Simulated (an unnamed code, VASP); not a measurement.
Given: the input of a run of VASP 6.6.1 on Ta3AsAu2O13.

INCAR

```
PREC     = Accurate       # precision mode
ENCUT    = 520            # plane-wave cutoff, eV
EDIFF    = 1E-7           # SCF threshold, eV
ISMEAR   = -1             # smearing method
SIGMA    = 0.05           # smearing width, eV
LREAL    = False          # projectors in reciprocal space
LASPH    = True           # aspherical terms in the spheres
NELM     = 100            # most SCF steps
ALGO     = Normal         # electronic algorithm
ISIF     = 2              # what is computed and relaxed
LWAVE    = False          # write WAVECAR
LCHARG   = False          # write CHGCAR
GGA      = PE             # functional
NBANDS   = 84             # bands
KPAR     = 4
```

File KPOINTS:

```
Automatic mesh
0
Gamma
  6 6 3
```

POSCAR

```
Ta3AsAu2O13
1.0
    5.5589698924      0.0000000000      0.0000000000
   -2.7794849462      4.8142140985      0.0000000000
    0.0000000000      0.0000000000      9.7668916182
Ta As Au O
3 1 2 13
Direct
    0.0000000000      0.0000000000      0.1940800000
    0.0000000000      0.0000000000      0.8059200000
    0.6666700000      0.3333300000      0.0000000000
    0.0000000000      0.0000000000      0.5000000000
    0.3333300000      0.6666700000      0.2742800000
    0.3333300000      0.6666700000      0.7257200000
    0.0000000000      0.0000000000      0.0000000000
    0.2394700000      0.9712900000      0.3640200000
    0.0287100000      0.2681800000      0.3640200000
    0.7318200000      0.7605300000      0.3640200000
    0.2394700000      0.9712900000      0.6359800000
    0.0287100000      0.2681800000      0.6359800000
    0.7318200000      0.7605300000      0.6359800000
    0.3845200000      0.3342500000      0.8584400000
    0.6657500000      0.0502600000      0.8584400000
    0.9497400000      0.6154800000      0.8584400000
    0.3845200000      0.3342500000      0.1415600000
    0.6657500000      0.0502600000      0.1415600000
    0.9497400000      0.6154800000      0.1415600000
```

Potentials or basis: VASP PAW PBE potentials, release 64 (Ta_pv, As, Au, O).

Run with:

```console
$ cat potpaw_PBE.64/Ta_pv/POTCAR potpaw_PBE.64/As/POTCAR potpaw_PBE.64/Au/POTCAR potpaw_PBE.64/O/POTCAR > POTCAR
$ mpirun -np 4 vasp_std > vasp.out
```

Task: Translate it to the unnamed code. Potentials there: unnamed-code PAW.

Result: As run (the cutoff follows the program's own potentials):

Contents of input.yaml:

```yaml
crystal:
  lattice:
    - [5.5589698924, 0.0, 0.0]
    - [-2.7794849462, 4.8142140985, 0.0]
    - [0.0, 0.0, 9.7668916182]
  atoms:
    - { symbol: Ta, position: [0.0, 0.0, 0.19408] }
    - { symbol: Ta, position: [0.0, 0.0, 0.80592] }
    - { symbol: Ta, position: [0.66667, 0.33333, 0.0] }
    - { symbol: As, position: [0.0, 0.0, 0.5] }
    - { symbol: Au, position: [0.33333, 0.66667, 0.27428] }
    - { symbol: Au, position: [0.33333, 0.66667, 0.72572] }
    - { symbol: O, position: [0.0, 0.0, 0.0] }
    - { symbol: O, position: [0.23947, 0.97129, 0.36402] }
    - { symbol: O, position: [0.02871, 0.26818, 0.36402] }
    - { symbol: O, position: [0.73182, 0.76053, 0.36402] }
    - { symbol: O, position: [0.23947, 0.97129, 0.63598] }
    - { symbol: O, position: [0.02871, 0.26818, 0.63598] }
    - { symbol: O, position: [0.73182, 0.76053, 0.63598] }
    - { symbol: O, position: [0.38452, 0.33425, 0.85844] }
    - { symbol: O, position: [0.66575, 0.05026, 0.85844] }
    - { symbol: O, position: [0.94974, 0.61548, 0.85844] }
    - { symbol: O, position: [0.38452, 0.33425, 0.14156] }
    - { symbol: O, position: [0.66575, 0.05026, 0.14156] }
    - { symbol: O, position: [0.94974, 0.61548, 0.14156] }
hamiltonian:
  xc: pbe
  pseudopotentials: { kind: paw }
kpoints:
  mp_grid: { grid: [6, 6, 3] }
scf:
  occupations: { method: fermi_dirac, width: 0.05 }
output:
  forces: true
  stress: true
  eigenvalues: true
```

Potentials or basis: unnamed-code PAW.

Command:

```bash
$ dft run input.yaml --threads 8 --pin off --max-ram 20480MiB --backend cpu --events-out ev --progress --plain --runs-dir out
```

Both were run:

|  | VASP | unnamed code | unnamed code less VASP |
| --- | --- | --- | --- |
| gap on the k mesh at the Fermi level (eV) | none | none | - |
| pressure (GPa) | -9.2 | -9.6 | -0.40 |
| largest component of the traceless stress (GPa) | 1.38 | 1.66 | +0.273 |
| rms of the force components (eV/Å) | 0.223 | 0.238 | +0.0154 |

Atom by atom the forces differ by 0.022 eV/Å (rms over components). A gap of «none» marks a metal or a gap that the smearing closes. With one functional, cell and mesh, what is left measures potentials, basis and numerics. The two sets of potentials don't hold the same shells in valence.

Caveats: the pressure holds a Pulay correction of +0.6 GPa for the finite cutoff (unnamed code). The runs have no spin-orbit coupling, so splittings on Au, Ta are missing.

How long it took:

|  | VASP | unnamed code |
| --- | --- | --- |
| wall time | not given | 5.9 s |
| run on | 4 cores (one MPI rank each) | 8 threads |
| processor | Intel Xeon Platinum 8488C (Sapphire Rapids) | Intel Xeon Platinum 8488C (Sapphire Rapids) |
| launch command | `mpirun -np 4 vasp_std > vasp.out` | `dft run input.yaml --threads 8 --pin off --max-ram 20480MiB --backend cpu --events-out ev --progress --plain --runs-dir out` |

Each time is that of a single run on a shared host, so it is rough. A time includes anything else that the run computed. The unnamed code was a development build.
